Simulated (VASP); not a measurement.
All values below come from PBEsol GGA, VASP's PBE PAW potentials (set 64) (plane waves; VASP 6.6.1).

VASP input:

KPOINTS:
```
K-points
0
Gamma
  6 6 6
```

**INCAR**
```
SYSTEM=K2S
PREC=Accurate; ENCUT=480; LREAL=.False.
LASPH=.True.
EDIFF=1E-7; NELM=100; ALGO=Normal
ISMEAR=0; SIGMA=0.05
GGA=PS
ISIF=2
LWAVE=.False.; LCHARG=.False.
```

### POSCAR
```
K2S
1
    0.0000000000     3.6857657430     3.6857657430
    3.6674286000     0.0183371430     3.6674286000
    3.6674286000     3.6674286000     0.0183371430
K S
2 1
Direct
  0.2500000000   0.2500000000   0.2500000000
  0.7500000000   0.7500000000   0.7500000000
  0.0000000000   0.0000000000   0.0000000000
```

POTCAR, in this order: K_sv S (PBE.64 set). Program: vasp_std.

Output

**OSZICAR**
```
       N       E                     dE             d eps       ncg     rms          rms(c)
DAV:   1     0.148729903926E+03    0.14873E+03   -0.10863E+04  1472   0.122E+03
DAV:   2    -0.405669150337E-02   -0.14873E+03   -0.14595E+03  1728   0.328E+02
DAV:   3    -0.109473415340E+02   -0.10943E+02   -0.10925E+02  2816   0.705E+01
DAV:   4    -0.111860164898E+02   -0.23867E+00   -0.23863E+00  2032   0.979E+00
DAV:   5    -0.111966054031E+02   -0.10589E-01   -0.10589E-01  2504   0.131E+00    0.530E+00
DAV:   6    -0.993628489249E+01    0.12603E+01   -0.38770E+00  1616   0.878E+00    0.481E+00
DAV:   7    -0.985724081444E+01    0.79044E-01   -0.97699E-01  1848   0.382E+00    0.360E+00
DAV:   8    -0.987175304196E+01   -0.14512E-01   -0.26469E-01  1632   0.236E+00    0.835E-01
DAV:   9    -0.985928003263E+01    0.12473E-01   -0.84509E-02  1840   0.100E+00    0.473E-01
DAV:  10    -0.986289821656E+01   -0.36182E-02   -0.64962E-03  1592   0.405E-01    0.101E-01
DAV:  11    -0.986293288255E+01   -0.34666E-04   -0.14246E-03  2216   0.136E-01    0.831E-02
DAV:  12    -0.986313862082E+01   -0.20574E-03   -0.62607E-04  1560   0.998E-02    0.378E-02
DAV:  13    -0.986313611036E+01    0.25105E-05   -0.29138E-05  2304   0.215E-02    0.710E-03
DAV:  14    -0.986313522243E+01    0.88793E-06   -0.10793E-05  1832   0.110E-02    0.656E-03
DAV:  15    -0.986313517819E+01    0.44235E-07   -0.38839E-07  1816   0.381E-03
   1 F= -.98631352E+01 E0= -.98631352E+01  d E =-.259589E-16
```

OUTCAR:
```
------------------------ aborting loop because EDIFF is reached ----------------------------------------
  FORCE on cell =-STRESS in cart. coord.  units (eV):
  Direction    XX          YY          ZZ          XY          YZ          ZX
  --------------------------------------------------------------------------------------
  Total        0.0442327      0.0440541      0.0440541     -0.0000000     -0.0740303      0.0000000
  in kB        0.7183735      0.7154715      0.7154715     -0.0000000     -1.2023085      0.0000000
  external PRESSURE =       0.7164388 kB  Pullay stress =       0.0000000 kB
  volume of cell :       98.65
      direct lattice vectors                 reciprocal lattice vectors
     0.000000000  3.685765743  3.685765743    -0.136335306  0.135657021  0.135657021
     3.667428600  0.018337143  3.667428600     0.136335306 -0.137020408  0.137020408
     3.667428600  3.667428600  0.018337143     0.136335306  0.137020408 -0.137020408
  FREE ENERGIE OF THE ION-ELECTRON SYSTEM (eV)
  ---------------------------------------------------
  free  energy   TOTEN  =        -9.8631351782 eV

  energy  without entropy=       -9.8631351782  energy(sigma->0) =       -9.86313518
```
(Selected blocks of OUTCAR.)

The compound is K2S in the antifluorite structure. This cell was strained or had an atom moved on purpose.
